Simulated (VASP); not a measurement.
# Tc3Rh (Pm-3m) in VASP: notebook

Runs on Tc3Rh. Level: r2SCAN. Tasks: single point, relaxation of volume and atoms at fixed shape.

All numbers are computed with VASP 6.6.1; they aren't measurements. Logs are shortened: lines on timing, memory, paths and dates and some standing lists are left out, and cuts for length are marked.

## 1. The cell of the first run

Symmetry: Pm-3m, No. 221, cubic system. The conventional cell has a = 3.828 Å, b = 3.828 Å, c = 3.828 Å, α = 90.00°, β = 90.00°, γ = 90.00°. Within 3.6 Å of Tc (site symmetry 4/mmm) lie 8 Tc at 2.71 Å and 4 Rh at 2.71 Å. Rh (site symmetry m-3m) has 12 Tc at 2.71 Å within 3.6 Å.

## 2. Single point, r2SCAN

Input file POSCAR:

```
Tc3Rh
1.0
    3.8284669820      0.0000000000      0.0000000000
    0.0000000000      3.8284669820      0.0000000000
    0.0000000000      0.0000000000      3.8284669820
Tc Rh
3 1
Direct
    0.0000000000      0.0000000000      0.0000000000
    0.0000000000      0.5000000000      0.5000000000
    0.5000000000      0.0000000000      0.5000000000
    0.5000000000      0.5000000000      0.0000000000
```

Input file INCAR.step1:

```
SYSTEM = Tc3Rh
PREC = Accurate
ENCUT = 520
ISMEAR = 0
SIGMA = 0.05
LREAL = .FALSE.
LASPH = .TRUE.
NELM = 100
NBANDS = 35
GGA = PE
ALGO = Normal
EDIFF = 1E-4
LWAVE = .TRUE.
LCHARG = .FALSE.
```

Input file INCAR.step2:

```
SYSTEM = Tc3Rh
PREC = Accurate
ENCUT = 520
EDIFF = 1E-6
ISMEAR = 0
SIGMA = 0.05
LREAL = .FALSE.
LASPH = .TRUE.
NELM = 100
ALGO = Normal
ISIF = 2
LWAVE = .FALSE.
LCHARG = .FALSE.
METAGGA = R2SCAN
LMIXTAU = .TRUE.
NBANDS = 35
ISTART = 1
```

Input file KPOINTS:

```
regular mesh
0
G
  7 7 7
  0 0 0
```

Potentials or basis: VASP PAW PBE potentials, release 64 (Tc_pv, Rh_pv).

On the command line:

```console
$ cat potpaw_PBE.64/Tc_pv/POTCAR potpaw_PBE.64/Rh_pv/POTCAR > POTCAR
$ cp INCAR.step1 INCAR
$ mpirun -np 1 vasp_std > vasp.out
$ cp INCAR.step2 INCAR
$ mpirun -np 1 vasp_std > vasp.out
```

OUTCAR:

```text
SYSTEM = Tc3Rh
   PREC = Accurate
   ENCUT = 520
   EDIFF = 1E-6
   ISMEAR = 0
   LREAL = .FALSE.
   LASPH = .TRUE.
   NELM = 100
   ISIF = 2
   METAGGA = R2SCAN
   ISTART = 1

 ion  position               nearest neighbor table
   1  0.000  0.000  0.000-   2 2.71   3 2.71   4 2.71   2 2.71   3 2.71   2 2.71   4 2.71   2 2.71
                             3 2.71   4 2.71   3 2.71   4 2.71
   2  0.000  0.500  0.500-   1 2.71   3 2.71   4 2.71   1 2.71   4 2.71   1 2.71   3 2.71   1 2.71
                             3 2.71   4 2.71   4 2.71   3 2.71
   3  0.500  0.000  0.500-   1 2.71   2 2.71   4 2.71   1 2.71   4 2.71   2 2.71   4 2.71   4 2.71
                             1 2.71   2 2.71   1 2.71   2 2.71
   4  0.500  0.500  0.000-   1 2.71   2 2.71   3 2.71   2 2.71   3 2.71   1 2.71   3 2.71   3 2.71
                             1 2.71   2 2.71   2 2.71   1 2.71

  LATTYP: Found a simple cubic cell.
 ALAT       =     3.8284669820

  Lattice vectors:

 A1 = (   3.8284669820,   0.0000000000,   0.0000000000)
 A2 = (   0.0000000000,   3.8284669820,   0.0000000000)
 A3 = (   0.0000000000,   0.0000000000,   3.8284669820)

Analysis of symmetry for initial positions (statically):
=====================================================================
 Subroutine PRICEL returns:
 Original cell was already a primitive cell.

 Routine SETGRP: Setting up the symmetry group for a
 simple cubic supercell.

 Subroutine GETGRP returns: Found 48 space group operations
 (whereof 16 operations were pure point group operations)
 out of a pool of 48 trial point group operations.

The static configuration has the point symmetry D_4h.
 The point group associated with its full space group is O_h .

Analysis of symmetry for dynamics (positions and initial velocities):
=====================================================================
 Subroutine PRICEL returns:
 Original cell was already a primitive cell.

 Routine SETGRP: Setting up the symmetry group for a
 simple cubic supercell.

 Subroutine GETGRP returns: Found 48 space group operations
 (whereof 16 operations were pure point group operations)
 out of a pool of 48 trial point group operations.

The dynamic configuration has the point symmetry D_4h.
 The point group associated with its full space group is O_h .

 Subroutine INISYM returns: Found 48 space group operations
 (whereof 16 operations are pure point group operations),
 and found     1 'primitive' translations

----------------------------------------------------------------------------------------

                                     Primitive cell

  volume of cell :      56.1145

  direct lattice vectors                    reciprocal lattice vectors
     3.828466982  0.000000000  0.000000000     0.261201156  0.000000000  0.000000000
     0.000000000  3.828466982  0.000000000     0.000000000  0.261201156  0.000000000
     0.000000000  0.000000000  3.828466982     0.000000000  0.000000000  0.261201156

  length of vectors
     3.828466982  3.828466982  3.828466982     0.261201156  0.261201156  0.261201156

  position of ions in fractional coordinates (direct lattice)
     0.000000000  0.000000000  0.000000000
     0.000000000  0.500000000  0.500000000
     0.500000000  0.000000000  0.500000000
     0.500000000  0.500000000  0.000000000

  ion indices of the primitive-cell ions
   primitive index   ion index
                 1           1
                 2           2
                 3           3
                 4           4

----------------------------------------------------------------------------------------

 KPOINTS: regular mesh

Automatic generation of k-mesh.
 Grid dimensions read from file:
 generate k-points for:    7    7    7

 Generating k-lattice:

  Cartesian coordinates                     Fractional coordinates (reciprocal lattice)
     0.037314451  0.000000000  0.000000000     0.142857143  0.000000000  0.000000000
     0.000000000  0.037314451  0.000000000     0.000000000  0.142857143  0.000000000
     0.000000000  0.000000000  0.037314451     0.000000000  0.000000000  0.142857143

  Length of vectors
     0.037314451  0.037314451  0.037314451

  Shift w.r.t. Gamma in fractional coordinates (k-lattice)
     0.000000000  0.000000000  0.000000000

 Subroutine IBZKPT returns following result:
 ===========================================

 Found     20 irreducible k-points:

 Following reciprocal coordinates:
            Coordinates               Weight
  0.000000  0.000000  0.000000      1.000000
  0.142857  0.000000  0.000000      6.000000
  0.285714  0.000000  0.000000      6.000000
  0.428571  0.000000  0.000000      6.000000
  0.142857  0.142857  0.000000     12.000000
  0.285714  0.142857  0.000000     24.000000
[... 12 lines left out ...]
  0.428571  0.428571  0.285714     24.000000
  0.428571  0.428571  0.428571      8.000000
   k-points           NKPTS =     20   k-points in BZ     NKDIM =     20   number of bands    NBANDS=     35
   number of dos      NEDOS =    301   number of ions     NIONS =      4
   total plane-waves  NPLWV =  21952
   dimension x,y,z NGX =    28 NGY =   28 NGZ =   28
   dimension x,y,z NGXF=    56 NGYF=   56 NGZF=   56
   ions per type =               3   1
   NGX,Y,Z   is equivalent  to a cutoff of  12.16, 12.16, 12.16 a.u.
   NGXF,Y,Z  is equivalent  to a cutoff of  24.32, 24.32, 24.32 a.u.
 SYSTEM =  Tc3Rh
   PREC   = accura    normal or accurate (medium, high low for compatibility)
   ISTART =      1    job   : 0-new  1-cont  2-samecut
   ICHARG =      0    charge: 1-file 2-atom 10-const
   ISPIN  =      1    spin polarized calculation?
   LNONCOLLINEAR =      F non collinear calculations
   LSORBIT =      F    spin-orbit coupling
   LASPH  =      T    aspherical Exc in radial PAW
   ENCUT  =  520.0 eV  38.22 Ry    6.18 a.u.   7.12  7.12  7.12*2*pi/ulx,y,z
   NELM   =    100;   NELMIN=  2; NELMDL=  0     # of ELM steps
   EDIFF  = 0.1E-05   stopping-criterion for ELM
   LREAL  =      F    real-space projection
   EDIFFG = 0.1E-04   stopping-criterion for IOM
   NSW    =      0    number of steps for IOM
   IBRION =     -1    ionic relax: 0-MD 1-quasi-New 2-CG
   NFREE  =      0    steps in history (QN), initial steepest desc. (CG)
   ISIF   =      2    stress and relaxation
   ISYM   =      2    0-nonsym 1-usesym 2-fastsym
   POTIM  = 0.5000    time-step for ionic-motion
   TEBEG  =    0.0;   TEEND  =   0.0 temperature during run
   PSTRESS=    0.0 pullay stress
   NELECT =      54.0000    total number of electrons
   NUPDOWN=      -1.0000    fix difference up-down
   EMIN   =  10.00;   EMAX   =-10.00  energy-range for DOS
   EFERMI =   0.00;   METHOD = LEGACY
   ISMEAR =     0;   SIGMA  =   0.05  broadening in eV -4-tet -1-fermi 0-gaus
   EFERMI_NEDOS =   21; number of points for ismear=-14 and -15
   IALGO  =     38    algorithm
   IMIX   =      4    mixing-type and parameters
     AMIX     =   0.40;   BMIX     =  1.00
     AMIX_MAG =   1.60;   BMIX_MAG =  1.00
  volume/ion in A,a.u.               =      14.03        94.67
  Fermi-wavevector in a.u.,A,eV,Ry     =   1.616272  3.054312 35.542988  2.612336
  Thomas-Fermi vector in A             =   2.710885
   LORBIT       =      0    0 simple, 1 ext, 2 COOP (PROOUT), +10 PAW based schemes
   METAGGA = R2SCAN    functional components
   LHFCALC =     F    Hartree Fock is set to
   AEXX    =    0.0000 exact exchange contribution
   IVDW    =     0    specifies the selected vdW correction
   LEPSILON=     F    determine dielectric tensor
   LRPA    =     F    only Hartree local field effects (RPA)
 non-spin polarized calculation
 Gauss-broadening in eV      SIGMA  =   0.05
  energy-cutoff  :      520.00
  volume of cell :       56.11
 maximum number of plane-waves:      1521
   NGX = 15   NGY = 15   NGZ = 15

 number of electron      54.0000003 magnetization

 Free energy of the ion-electron system (eV)
  ---------------------------------------------------
  ext. energy  EPLUGINS =         0.00000000
  ---------------------------------------------------
  free energy    TOTEN  =      -102.29269057 eV

  energy without entropy =     -102.28800487  energy(sigma->0) =     -102.29034772

 E-fermi :  12.7681     XC(G=0): -15.2271

 val. band max:       12.7563172317   @ k =   0.4286   0.0000   0.0000
 cond. band min:      12.8284710565   @ k =   0.0000   0.0000   0.0000
 fundamental gap:      0.0721538249
 Fermi energy:        12.7681149854

 k-point     1 :       0.0000    0.0000    0.0000
  band No.  band energies     occupation
      1     -35.3322      2.00000
      2     -35.3322      2.00000
      3     -35.3322      2.00000
      4     -28.0726      2.00000
      5     -28.0726      2.00000
      6     -28.0726      2.00000
[... 27 lines left out ...]
     34      16.5826      0.00000
     35      16.5826      0.00000

 k-point     2 :       0.1429    0.0000    0.0000
  band No.  band energies     occupation
      1     -35.3314      2.00000
      2     -35.3312      2.00000
      3     -35.3312      2.00000
      4     -28.0477      2.00000
      5     -28.0477      2.00000
      6     -28.0330      2.00000
[... 27 lines left out ...]
     34      16.3180      0.00000
     35      18.5094      0.00000

 k-point     3 :       0.2857    0.0000    0.0000
  band No.  band energies     occupation
      1     -35.3295      2.00000
      2     -35.3288      2.00000
      3     -35.3288      2.00000
      4     -27.9842      2.00000
      5     -27.9842      2.00000
      6     -27.9188      2.00000
[... 27 lines left out ...]
     34      16.3206      0.00000
     35      20.7515      0.00000
[... 571 lines left out ...]
 k-point    19 :       0.4286    0.4286    0.2857
  band No.  band energies     occupation
      1     -35.3408      2.00000
      2     -35.3404      2.00000
      3     -35.3346      2.00000
      4     -28.2856      2.00000
      5     -27.9668      2.00000
      6     -27.8778      2.00000
[... 27 lines left out ...]
     34      16.5439      0.00000
     35      17.2117      0.00000

 k-point    20 :       0.4286    0.4286    0.4286
  band No.  band energies     occupation
      1     -35.3437      2.00000
      2     -35.3437      2.00000
      3     -35.3417      2.00000
      4     -28.3809      2.00000
      5     -27.9598      2.00000
      6     -27.9508      2.00000
[... 27 lines left out ...]
     34      15.9243      0.00000
     35      16.3306      0.00000

------------------------ aborting loop because EDIFF is reached ----------------------------------------

  FORCE on cell =-STRESS in cart. coord.  units (eV):
  Direction    XX          YY          ZZ          XY          YZ          ZX
  --------------------------------------------------------------------------------------
  -------------------------------------------------------------------------------------
  Total        0.2171566      0.2171566      0.2171566      0.0000000      0.0000000     -0.0000000
  in kB        6.2002457      6.2002457      6.2002457      0.0000000      0.0000000     -0.0000000
  external PRESSURE =       6.2002457 kB  Pullay stress =       0.0000000 kB

 VOLUME and BASIS-vectors are now :
 -----------------------------------------------------------------------------
  energy-cutoff  :      520.00
  volume of cell :       56.11
      direct lattice vectors                 reciprocal lattice vectors
     3.828466982  0.000000000  0.000000000     0.261201156  0.000000000  0.000000000
     0.000000000  3.828466982  0.000000000     0.000000000  0.261201156  0.000000000
     0.000000000  0.000000000  3.828466982     0.000000000  0.000000000  0.261201156

 POSITION                                       TOTAL-FORCE (eV/Angst)
 -----------------------------------------------------------------------------------
      0.00000      0.00000      0.00000         0.000000      0.000000      0.000000
      0.00000      1.91423      1.91423         0.000000      0.000000      0.000000
      1.91423      0.00000      1.91423         0.000000      0.000000      0.000000
      1.91423      1.91423      0.00000         0.000000      0.000000      0.000000
 -----------------------------------------------------------------------------------
    total drift:                                0.000000      0.000000      0.000000

  FREE ENERGIE OF THE ION-ELECTRON SYSTEM (eV)
  ---------------------------------------------------
  free  energy   TOTEN  =      -102.2926905687 eV

  energy  without entropy=     -102.2880048660  energy(sigma->0) =     -102.29034772
```

Run time: 91 s. Hardware: 1 thread of Oxide Virtual Turin-like, shared host; peak memory 0.15 GiB.

Results:

```yaml
Free_energy: -102.2927 eV
Pressure: 0.6 GPa
Band_gap_on_the_k_mesh: zero (bands 27 and 28 overlap by 3.36 eV)
```

Levels at points of the mesh, in eV from the Fermi level:
| k point | band 24 | band 25 | band 26 | band 27 | band 28 | band 29 | band 30 | band 31 |
| --- | --- | --- | --- | --- | --- | --- | --- | --- |
| (0.00, 0.00, 0.00) | 0.06 | 2.26 | 2.26 | 2.35 | 2.35 | 2.35 | 2.92 | 3.55 |

Caveat: the PAW data sets were made with another functional, which shifts forces and pressure a little.

## 3. Relaxation of volume and atoms at fixed shape, r2SCAN

This run uses another cell than the first one, of 14.13 Å³/atom.

Input file POSCAR:

```
Tc3Rh
1.0
    3.8375000000      0.0000000000      0.0000000000
    0.0000000000      3.8375000000      0.0000000000
    0.0000000000      0.0000000000      3.8375000000
Tc Rh
3 1
Direct
    0.0000000000      0.0000000000      0.0000000000
    0.0000000000      0.5000000000      0.5000000000
    0.5000000000      0.0000000000      0.5000000000
    0.5000000000      0.5000000000      0.0000000000
```

Input file INCAR.step1:

```
SYSTEM = Tc3Rh
  PREC = Accurate
  ENCUT = 600
  ISMEAR = 0
  SIGMA = 0.05
  LREAL = .False.
  LASPH = .True.
  NELM = 60
  GGA = PE
  ALGO = Normal
  EDIFF = 1E-4
  LWAVE = .True.
  LCHARG = .False.
```

Input file INCAR.step2:

```
SYSTEM = Tc3Rh
  PREC = Accurate
  ENCUT = 600
  EDIFF = 1E-6
  ISMEAR = 0
  SIGMA = 0.05
  LREAL = .False.
  LASPH = .True.
  NELM = 60
  ALGO = Normal
  ISIF = 8
  LWAVE = .False.
  LCHARG = .False.
  METAGGA = R2SCAN
  LMIXTAU = .True.
  IBRION = 2
  NSW = 80
  EDIFFG = -0.03
  ISTART = 1
```

Input file KPOINTS:

```
regular mesh
0
Gamma
  7 7 7
  0 0 0
```

Potentials or basis: VASP PAW PBE potentials, release 64 (Tc_pv, Rh_pv).

On the command line:

```console
$ cat potpaw_PBE.64/Tc_pv/POTCAR potpaw_PBE.64/Rh_pv/POTCAR > POTCAR
$ cp INCAR.step1 INCAR
$ mpirun -np 1 vasp_std > vasp.out
$ cp INCAR.step2 INCAR
$ mpirun -np 1 vasp_std > vasp.out
```

It took 6.6 min on 1 thread of Oxide Virtual Turin-like, shared host; peak memory 0.18 GiB.

It converged, with:

- Free energy: -102.2946 eV
- Relaxed volume: 14.06 Å³/atom
- Relaxed cell: a = 3.832 Å, b = 3.832 Å, c = 3.832 Å, α = 90.00°, β = 90.00°, γ = 90.00°
- Space group after relaxing (to 0.1 Å): Pm-3m (No. 221)
- Energy gained by relaxing: 0.3 meV/atom
- Ionic steps: 3
- Pressure after relaxing: 0.0 GPa
- Band gap on the k mesh: zero (bands 27 and 28 overlap by 3.35 eV)

The path:
```csv
step,energy change (eV),largest force (eV/Å),pressure (GPa),volume (Å³)
1,0.0000,0.0000,-1.44,56.51
2,0.0098,0.0000,4.59,55.48
3,-0.0012,0.0000,0.02,56.26
```

Final structure:
```xyz
4
Lattice="3.8317 0.0000 0.0000 0.0000 3.8317 0.0000 0.0000 0.0000 3.8317" Properties=species:S:1:pos:R:3 pbc="T T T"
Tc    0.0000    0.0000    0.0000
Tc    0.0000    1.9158    1.9158
Tc    1.9158    0.0000    1.9158
Rh    1.9158    1.9158    0.0000
```

Levels at points of the mesh, in eV from the Fermi level:
```
           k point  band 24  band 25  band 26  band 27  band 28  band 29  band 30  band 31
(0.00, 0.00, 0.00)     0.06     2.26     2.26     2.34     2.34     2.34     2.91     3.53
```

Caveat: the PAW data sets were made with another functional, which shifts forces and pressure a little.

The gap in the log of VASP goes by the Fermi energy; the results here count the filled bands.